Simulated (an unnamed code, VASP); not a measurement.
# MoS2: VASP beside the unnamed code

Aim: how closely do two programs agree when they are given the same cell, functional and k mesh? Of the first pair: The structure shown is the start of the unnamed-code relaxation below; VASP solves that cell, so the two are compared at the walk's first step.

Main program and level: unnamed code; plane waves, with VASP 6.6.1 beside it; PBE with D3(BJ).

### Step 1. The structure

Symmetry: P6_3/mmc, No. 194, hexagonal system. Conventional cell: a = 3.300 Å, b = 3.300 Å, c = 12.350 Å, α = 90.00°, β = 90.00°, γ = 120.00°. S has 3 Mo at 2.46 Å nearest. Mo has 6 S at 2.46 Å nearest. Farther neighbours and most contacts between anions are not listed.

### Step 2. The unnamed code: relaxation, PBE with D3(BJ)

The unnamed code runs on its default PAW (the set named soft_2) files.

The two programs are compared at the cell with which this relaxation starts, whose forces are those of its first step.

Input file input.yaml:

```yaml
crystal:
  lattice:
    - [3.3, 0.0, 0.0]
    - [-1.65, 2.8578838325, 0.0]
    - [0.0, 0.0, 12.35]
  atoms:
    - { symbol: S, position: [0.3333333333, 0.6666666667, 0.0] }
    - { symbol: Mo, position: [0.0, 0.0, 0.1263157895] }
    - { symbol: S, position: [0.3333333333, 0.6666666667, 0.2526315789] }
    - { symbol: S, position: [0.0, 0.0, 0.5] }
    - { symbol: Mo, position: [0.3333333333, 0.6666666667, 0.6263157895] }
    - { symbol: S, position: [0.0, 0.0, 0.7526315789] }
kpoints:
  mp_grid: { grid: [8, 8, 2] }
scf:
  occupations: { method: fixed }
  max_iter: 120
hamiltonian:
  xc: pbe
  dispersion: d3bj
output: {}
relax:
  f_tol: 0.01
  max_steps: 40
  cell: { fix: [a, b, angles] }
```

Launch:

```bash
> dft run input.yaml --threads 4 --pin off --max-ram 10240MiB --backend cpu --events-out ev --progress --plain --runs-dir out
```

Numbers of over 12 decimals in the logs are rounded to 6 here.

The program printed:

```text
Engine: dft, x86_64-unknown-linux-gnu
Pseudopotentials: kind: paw
Pseudopotential: S, paw, valence charge 6, recommended cutoff 420 eV (normal), S.paw
Pseudopotential: Mo, paw, valence charge 14, recommended cutoff 420 eV (normal), Mo.paw
Functional definition: PBE
  parameter kappa = 0.804
  parameter beta = 0.066725
  exchange = pbe_x(kappa = kappa, mu = beta*pi^2/3)
  correlation = pbe_c(beta = beta)
Crystal: 6 atoms, lattice volume = 116.473 Å³
Basis set: ecut = 420 eV, 2333 PW (Γ), exchange–correlation on 48×48×180 points (8 copies of the dense FFT grid, shifted against one another)
Bands: 32, of which v1, the nominal top of the filled ones, is band 26 counted from 1 (25 counted from 0)
Symmetry: 24 space group operations
Space group: P63/mmc (ITA 194), of the structure as read, at distance tolerance 4.9e-5 Å
k-points: 20 of 128
Non-local potential: S, projectors of the file, l = 0: 2, l = 1: 2, l = 2: 2
Non-local potential: Mo, projectors of the file, l = 0: 3, l = 1: 2, l = 2: 2, l = 3: 1
PAW form: soft (Blöchl's): semilocal exchange-correlation on the pseudo side does not see the compensation charge
PAW one-centre angular grid: S, 110 points (default); XC on 64 Gauss nodes
PAW one-centre angular grid: Mo, 590 points (default); XC on 64 Gauss nodes
Initial density: superposition of atomic densities (neutral atoms: chi_scale 0, normalization atom), corrected by the library's trained network
Initial wavefunctions: pseudopotential atomic-orbital guess
Functional: x = pbe(κ = 0.804, μ = 0.219515), c = pbe(β = 0.066725)
SCF iter   1: F=—  HF=-13527.630370 eV  |F-HF|=—  |Δ(HF+E_count)|=         —  Δρ=4.97e-3  dr2=8.00e-3  ethr=1.77e-3  ⟨swp⟩=5.0  Hψ=2314  notcnv=0  defer=60
preconditioner: auto → Resta (q_TF=auto, 2.385 Å⁻¹)  ε∞=9.0  [insulator: Δε(μ)=0.719 eV  Ē_g=7.303 eV  n_scr=26 (ndim 8)  ℏωp=20.6 eV  f_vac=0.025  ε∞_Penn≈9.0]
SCF iter   2: F=—  HF=-13527.639360 eV  |F-HF|=—  |Δ(HF+E_count)|=   8.99e-3  Δρ=2.84e-3  dr2=2.52e-3  ethr=1.54e-5  ⟨swp⟩=2.0  Hψ=1202  notcnv=0  defer=78
SCF iter   3: F=—  HF=-13527.643649 eV  |F-HF|=—  |Δ(HF+E_count)|=   4.29e-3  Δρ=1.87e-4  dr2=8.69e-5  ethr=4.84e-6  ⟨swp⟩=2.0  Hψ=961  notcnv=0  defer=78
SCF iter   4: F=—  HF=-13527.643663 eV  |F-HF|=—  |Δ(HF+E_count)|=   1.44e-5  Δρ=1.10e-4  dr2=1.65e-5  ethr=1.67e-7  ⟨swp⟩=2.1  Hψ=924  notcnv=0  defer=30
SCF iter   5: F=—  HF=-13527.643665 eV  |F-HF|=—  |Δ(HF+E_count)|=   2.30e-6  Δρ=4.08e-5  dr2=4.17e-6  ethr=3.17e-8  ⟨swp⟩=2.0  Hψ=894  notcnv=0  defer=30
SCF iter   6: F=—  HF=-13527.643666 eV  |F-HF|=—  |Δ(HF+E_count)|=   4.98e-7  Δρ=2.03e-5  dr2=1.07e-6  ethr=8.01e-9  ⟨swp⟩=1.0  Hψ=611  notcnv=0  defer=31
SCF iter   7: F=-13527.643666 eV  HF=-13527.643666 eV  |F-HF|=1.92e-8  |Δ(HF+E_count)|=   1.80e-7  Δρ=4.49e-6  dr2=5.95e-8  ethr=1.92e-10  ⟨swp⟩=3.5  Hψ=2427  notcnv=0
SCF 1 converged in 7 iterations: F = -13527.643666 eV  dr2 = 5.95e-8
  greatest PAW one-centre occupation: 0.998 electrons in one spin orbital (limit 2), on the Mo atom at site 4 (counted from 0), in its partial waves of l = 0
relax step   1: F+E_penalty+E_count = -13527.64366608 eV  Δ(F+E_penalty+E_count) = +0.000e0 eV  max|allowed force component| = 6.605e-1 eV/Å  Δτ_max = 0.0000 Å  P = -10.833 GPa  Ω = 116.473 Å³  fix = [a, b, alpha, beta, gamma]  reactions: a -12.860, b -12.860 GPa  (7 SCF iters, dr2 threshold 1.00e-7 eV, accepted)
[...]
relax step   3: F+E_penalty+E_count = -13527.71468199 eV  Δ(F+E_penalty+E_count) = -2.279e-2 eV  max|allowed force component| = 2.777e-2 eV/Å  Δτ_max = 0.0375 Å  P = -7.624 GPa  Ω = 111.651 Å³  energy of the carried Pulay correction = +4.633e-4 eV  fix = [a, b, alpha, beta, gamma]  reactions: a -11.500, b -11.500 GPa  (6 SCF iters, dr2 threshold 6.00e-7 eV, accepted)
[...]
relax step   4: F+E_penalty+E_count = -13527.71502654 eV  Δ(F+E_penalty+E_count) = -3.446e-4 eV  max|allowed force component| = 1.408e-2 eV/Å  Δτ_max = 0.0145 Å  P = -7.733 GPa  Ω = 112.745 Å³  energy of the carried Pulay correction = +3.565e-4 eV  fix = [a, b, alpha, beta, gamma]  reactions: a -11.440, b -11.440 GPa  (6 SCF iters, dr2 threshold 4.82e-8 eV, accepted)
[...]
relax step   5: F+E_penalty+E_count = -13527.71537839 eV  Δ(F+E_penalty+E_count) = -3.519e-4 eV  max|allowed force component| = 8.326e-4 eV/Å  Δτ_max = 0.0044 Å  P = -7.610 GPa  Ω = 112.329 Å³  energy of the carried Pulay correction = +3.970e-4 eV  fix = [a, b, alpha, beta, gamma]  reactions: a -11.413, b -11.413 GPa  (5 SCF iters, dr2 threshold 2.56e-7 eV, accepted)
[...]
relax step   6: F+E_penalty+E_count = -13527.71495384 eV  Δ(F+E_penalty+E_count) = +4.246e-4 eV  max|allowed force component| = 8.740e-4 eV/Å  Δτ_max = 0.0000 Å  P = -7.609 GPa  Ω = 112.329 Å³  fix = [a, b, alpha, beta, gamma]  reactions: a -11.412, b -11.412 GPa  stress off target by 4.09e-3 GPa on what of the cell is left free  SCF on the basis re-selected at this cell (its energy is not comparable with the rows above)  (7 SCF iters)
basis re-selected at this cell: Δ(F+E_penalty+E_count) = +4.246e-4 eV, ΔP = +0.001 GPa vs the last step (what re-selecting the basis moved, of the pressure what is left beyond the Pulay correction that the steps carried, after the strain that the cell walked since its last selection, with what the two solves' SCF thresholds leave and, on support functions, any second-order correction that the steps lacked; it is no measure of the basis error at this ecutwfc). The dense FFT grid was sized anew with the basis: this SCF ran on 24×24×80 points, the steps before it on 24×24×90, so part of this shift can come from that change (see relax.cell in the input reference). [rest of the remark cut]
SCF converged after 7 iterations
Free energy (F): -13527.714954 eV
Harris-Foulkes:  -13527.714954 eV  (|F-HF|=1.82e-12)
Internal energy: -13527.714954 eV  (E = F + TS)
E sigma→0 (E₀):  -13527.714954 eV
Fermi energy:    10.509601 eV
--- Per-component energies (eV) ---
  E_band       = -346.370906
  E_kinetic    = 1304.642170
  E_local      = -3791.162646  (includes V_loc(G=0)·N_el)
  E_nonlocal   = 398.189458
  E_hartree    = 1427.197210
  E_xc         = -754.164285
  E_vxc        = -806.191383  (∫ρ·V_xc dr)
  E_paw        = -8802.697612  (= ΣΔE_a)
  E_vpaw       = -306.243053  (= ΣTr[D̂ρ^β])
  E_aug_tail   = 0.000098  (compensation charges beyond the density's cutoff)
  E_ewald      = -3307.298127
  E_disp       = -2.421220  (pairwise vdW)
  E_smearing   = -0.000000  (= −TS)
  E_closure    = -0.000000  (closes the sum)
  Σ components = -13527.714954   (vs F -13527.714954, Δ=0.00e0)
--- Forces (eV/Å), atoms counted from 1 ---
  atom   1  S     -0.00000000    -0.00000000    -0.00087395
  atom   2  Mo     0.00000000    -0.00000000     0.00000000
  atom   3  S      0.00000000    -0.00000000     0.00087395
  atom   4  S      0.00000000     0.00000000    -0.00087395
  atom   5  Mo    -0.00000000     0.00000000     0.00000000
  atom   6  S      0.00000000     0.00000000     0.00087395
  max |Σ_I F_I| component: 2.54e-17 eV/Å
--- Stress (GPa, compression-positive) ---
      -11.411524       0.000000       0.000000
        0.000000     -11.411524       0.000000
        0.000000       0.000000      -0.004092
  P = ⅓ Tr σ = -7.6090 GPa (-76.090 kbar)
--- Relaxed structure (5 steps of the walk, 5 accepted, 1 SCFs on fresh bases) ---
  F+E_penalty+E_count = -13527.71495384 eV   max|allowed force component| = 8.740e-4 eV/Å   (the final SCF, on the basis selected at the relaxed cell)
  cell:  # Å, volume = 112.3286 Å³
    - [3.300000, 0, 0.0]
    - [-1.650000, 2.857884, 0.0]
    - [0.0, 0.0, 11.910550]
  atoms:
    - { symbol: S, position: [0.333333, 0.666667, -0.00117689] }
    - { symbol: Mo, position: [9.251858539620035e-18, -5.088522196306341e-17, 0.126316] }
    - { symbol: S, position: [0.333333, 0.666667, 0.253808] }
    - { symbol: S, position: [9.25185853962002e-18, -5.0885221963063406e-17, 0.498823] }
    - { symbol: Mo, position: [0.333333, 0.666667, 0.626316] }
    - { symbol: S, position: [9.25185853962002e-18, -5.0885221963063406e-17, 0.753808] }
```

Elapsed: 6.8 s, on 4 threads of Intel Xeon Platinum 8488C (Sapphire Rapids), shared host; peak memory 0.53 GiB.

Reading the cycles: dr2 is the Hartree energy of the density residual (eV), the measure of convergence; HF is the Harris–Foulkes estimate of the energy, which meets the free energy F at convergence.

### Step 3. VASP: single point, PBE with D3(BJ), start cell, pair 1

The same cell, functional and mesh now go to VASP, with its own data sets.

Lines of VASP's logs that name or quote its potential files are left out.

Input file INCAR:

```
SYSTEM = MoS2
PREC = Accurate
ENCUT = 400
EDIFF = 1E-06
NELM = 120
ISMEAR = 0
SIGMA = 0.01
LREAL = .FALSE.
ALGO = Normal
GGA = PE
IVDW = 12
NBANDS = 32
LASPH = .TRUE.
LORBIT = 11
LWAVE = .FALSE.
LCHARG = .FALSE.
ISIF = 2
GGA_COMPAT = .FALSE.
EFERMI = MIDGAP
KPAR = 2
```

Input file POSCAR:

```
MoS2
1.0
    3.3000000000      0.0000000000      0.0000000000
   -1.6500000000      2.8578840000      0.0000000000
    0.0000000000      0.0000000000     12.3500000000
S Mo
4 2
Direct
    0.3333333333      0.6666666667      0.0000000000
    0.3333333333      0.6666666667      0.2526315789
    0.0000000000      0.0000000000      0.5000000000
    0.0000000000      0.0000000000      0.7526315789
    0.0000000000      0.0000000000      0.1263157895
    0.3333333333      0.6666666667      0.6263157895
```

Input file KPOINTS:

```
Automatic mesh
0
Gamma
8 8 2
0 0 0
```

The projector-augmented-wave data sets are S and Mo_sv (PBE family, release 64).

Launch:

```bash
> mpirun -np 2 vasp_std
```

The program printed:

```text
[banner, memory and clock lines left out]
running    2 mpi-ranks, on    1 nodes
 distrk:  each k-point on    1 cores,    2 groups
 distr:  one band on    1 cores,    1 groups

 POSCAR found type information on POSCAR S Mo
 POSCAR found :  2 types and       6 ions
 LDA part: xc-table for (Slater+PW92), standard interpolation
 POSCAR, INCAR and KPOINTS ok, starting setup
 FFT: planning ... GRIDC
 FFT: planning ... GRID_SOFT
 FFT: planning ... GRID
 WAVECAR not read
 entering main loop
       N       E                     dE             d eps       ncg     rms          rms(c)
DAV:   1     0.373952872777E+03    0.37395E+03   -0.25753E+04  1472   0.124E+03
DAV:   2    -0.270752247652E+02   -0.40103E+03   -0.39123E+03  1664   0.343E+02
DAV:   3    -0.463682048697E+02   -0.19293E+02   -0.19141E+02  1632   0.682E+01
DAV:   4    -0.467867887845E+02   -0.41858E+00   -0.41724E+00  1648   0.994E+00
DAV:   5    -0.467959469184E+02   -0.91581E-02   -0.91533E-02  1600   0.142E+00    0.286E+01
DAV:   6    -0.444969303353E+02    0.22990E+01   -0.27814E+01  1392   0.268E+01    0.131E+01
DAV:   7    -0.436896110806E+02    0.80732E+00   -0.11123E+01  1448   0.172E+01    0.693E+00
DAV:   8    -0.433765641525E+02    0.31305E+00   -0.13967E+00  1696   0.645E+00    0.264E+00
DAV:   9    -0.433862542073E+02   -0.96901E-02   -0.13272E-01  1664   0.177E+00    0.115E+00
DAV:  10    -0.433774985673E+02    0.87556E-02   -0.63333E-02  1624   0.139E+00    0.410E-01
DAV:  11    -0.433774363640E+02    0.62203E-04   -0.23964E-03  1576   0.276E-01    0.238E-01
DAV:  12    -0.433771952455E+02    0.24112E-03   -0.11234E-03  1648   0.169E-01    0.737E-02
DAV:  13    -0.433772050719E+02   -0.98264E-05   -0.17034E-04  1656   0.685E-02    0.133E-02
DAV:  14    -0.433772086247E+02   -0.35528E-05   -0.10244E-05  1456   0.169E-02    0.122E-02
DAV:  15    -0.433772094034E+02   -0.77868E-06   -0.27839E-06  1352   0.789E-03
   1 F= -.45709224E+02 E0= -.45709224E+02  d E =0.000000E+00
```

Hardware: 2 MPI ranks of Intel Xeon Platinum 8488C (Sapphire Rapids), shared host.

[end of part 1 of 2]

[Lines on the potential files, build, host, timing and source positions are cut from VASP's logs without a mark.]

[Logs are printed without paths, hosts, clocks, repeated set-up lines and the standing remarks that a program may print on its own settings, such as how far it seeks lower states.]

[Hosts, paths, dates, database ids (printed as entryN), source tags and the programs' standing remarks are cut or masked in the printed files.]

[VASP runs that did not converge can be left out without a line of their own.]
